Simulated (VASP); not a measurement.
Input:

```
CELL_PARAMETERS angstrom
      1.49478    -2.58903     0.00000
      1.49478     2.58903     0.00000
      0.00000     0.00000     3.30473
ATOMIC_POSITIONS crystal
  Al 0.00000 0.00000 0.00000
  B  0.33333 0.66667 0.50000
  B  0.66667 0.33333 0.50000
```

The numbers are results of MS2 meta-GGA, VASP's PBE PAW potentials (set 64) (plane waves; VASP), not measurements. Run with 520 eV cut-off, 13×13×10 Γ-centred mesh, tetrahedra with Blöchl corrections, potentials Al B.

Problem. Tabulate the total density of states (states/eV per cell) against energy (eV; zero at the valence-band maximum or, without a gap, the Fermi level).

Solution. 
```csv
E (eV),DOS (states/eV)
-9.98,0.54
-9.86,0.57
-9.62,0.58
-9.50,0.56
-9.26,0.60
-9.14,0.59
-8.90,0.63
-8.78,0.68
-8.66,0.71
-8.42,0.67
-8.30,0.66
-8.06,0.62
-7.94,0.58
-7.82,0.56
-7.58,0.63
-7.46,0.67
-7.22,0.77
-7.10,0.87
-6.86,0.78
-6.74,0.77
-6.62,0.75
-6.38,0.73
-6.26,0.75
-6.02,0.82
-5.90,0.86
-5.78,0.88
-5.54,0.84
-5.42,0.86
-5.18,0.93
-5.06,0.96
-4.82,1.01
-4.70,1.02
-4.58,1.07
-4.34,1.05
-4.22,1.00
-3.98,0.94
-3.86,0.91
-3.74,0.87
-3.50,0.77
-3.38,0.75
-3.14,0.70
-3.02,0.68
-2.78,0.65
-2.66,0.63
-2.54,0.62
-2.30,0.59
-2.18,0.58
-1.94,0.49
-1.82,0.44
-1.70,0.40
-1.46,0.30
-1.34,0.28
-1.10,0.28
-0.98,0.28
-0.74,0.31
-0.62,0.32
-0.50,0.33
-0.26,0.35
-0.14,0.36
0.10,0.40
0.22,0.42
0.34,0.43
0.58,0.47
0.70,0.49
0.94,0.53
1.06,0.57
1.30,0.60
1.42,0.61
1.54,0.60
1.78,0.55
1.90,0.49
2.14,0.50
2.26,0.56
2.38,0.63
2.62,0.81
2.74,1.00
2.98,1.29
3.10,1.23
3.34,1.14
3.46,1.14
```
Within 2 eV below the Fermi level the largest weight inside VASP's projection spheres is B p, then Al s.

The compound is AlB2 in the AlB2 type structure. It was relaxed first. The electron count is odd and the run is not spin-polarised, which forces a metal.
